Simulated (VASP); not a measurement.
## From VASP inputs to the unnamed code: Ca2Si (antifluorite)

INCAR

```
PREC = Accurate
LCHARG = .FALSE.
ISMEAR = 0
IBRION = -1
LASPH = .TRUE.
METAGGA = R2SCAN
LREAL = .FALSE.
NELM = 120
EDIFF = 1E-7
SIGMA = 0.01
ISIF = 2
NBANDS = 19
ENCUT = 520
NSW = 0
LWAVE = .FALSE.
ALGO = Normal
```

KPOINTS

```
KPOINTS created by Atomic Simulation Environment
0
Gamma
6 6 6
0 0 0
```

KPOINTS_OPT

```
special points
7
Reciprocal
0.0000000000 0.0000000000 0.0000000000 1
0.5000000000 0.0000000000 0.5000000000 1
0.5000000000 0.2500000000 0.7500000000 1
0.3750000000 0.3750000000 0.7500000000 1
0.5000000000 0.5000000000 0.5000000000 1
0.6250000000 0.2500000000 0.6250000000 1
0.5750000000 0.1500000000 0.5750000000 1
```

POSCAR

```
Si Ca
 1.0000000000000000
    -0.0000000000000000    3.5797138322790834    3.5797138322790834
     3.5797138322790834    0.0000000000000000    3.5797138322790834
     3.5797138322790834    3.5797138322790834    0.0000000000000000
 Si  Ca
   1   2
Cartesian
 -0.0000000000000000 -0.0000000000000000  0.0000000000000000
  1.7898569161395415  1.7898569161395415  1.7898569161395415
  5.3695707484186253  5.3695707484186253  5.3695707484186253
```

VASP ran with the recommended PBE PAW datasets (24 valence electrons in the cell).

Problem. Write an unnamed-code input for this cell and level of theory.

Solution. 

```yaml
crystal:
  lattice:
    - [0.0, 3.5797138323, 3.5797138323]
    - [3.5797138323, 0.0, 3.5797138323]
    - [3.5797138323, 3.5797138323, 0.0]
  atoms:
    - { symbol: Si, position: [0.0, 0.0, 0.0] }
    - { symbol: Ca, position: [0.25, 0.25, 0.25] }
    - { symbol: Ca, position: [0.75, 0.75, 0.75] }
kpoints:
  mp_grid: { grid: [6, 6, 6] }
  band_path:
    path:
      - [0.0, 0.0, 0.0]
      - [0.5, 0.0, 0.5]
      - [0.5, 0.25, 0.75]
      - [0.375, 0.375, 0.75]
      - [0.5, 0.5, 0.5]
      - [0.625, 0.25, 0.625]
      - [0.575, 0.15, 0.575]
    npoints: 1
hamiltonian:
  xc: r2scan
scf:
  occupations: { method: fixed }
  n_extra_bands: 4
output:
  forces: true
  stress: true
  eigenvalues: true
```

Other inputs would serve too.

|  | VASP | unnamed code |
| --- | --- | --- |
| gap between bands v and c | 0.77 eV | 0.78 eV |
| least direct gap | 0.78 eV | 0.78 eV |
| pressure | 0.1 GPa | 0.0 GPa |

Datasets and cutoffs are each program's own. VASP's cell holds 24 valence electrons and the unnamed code's 24. The unnamed code's stress includes a Pulay correction; VASP's doesn't.

The r2SCAN single point behind this (3 atoms in its input) took 2.9 min on one MPI rank of Intel Xeon Platinum 8488C. Launch command: `mpirun -np 1 vasp_std`. The host was shared with other jobs.
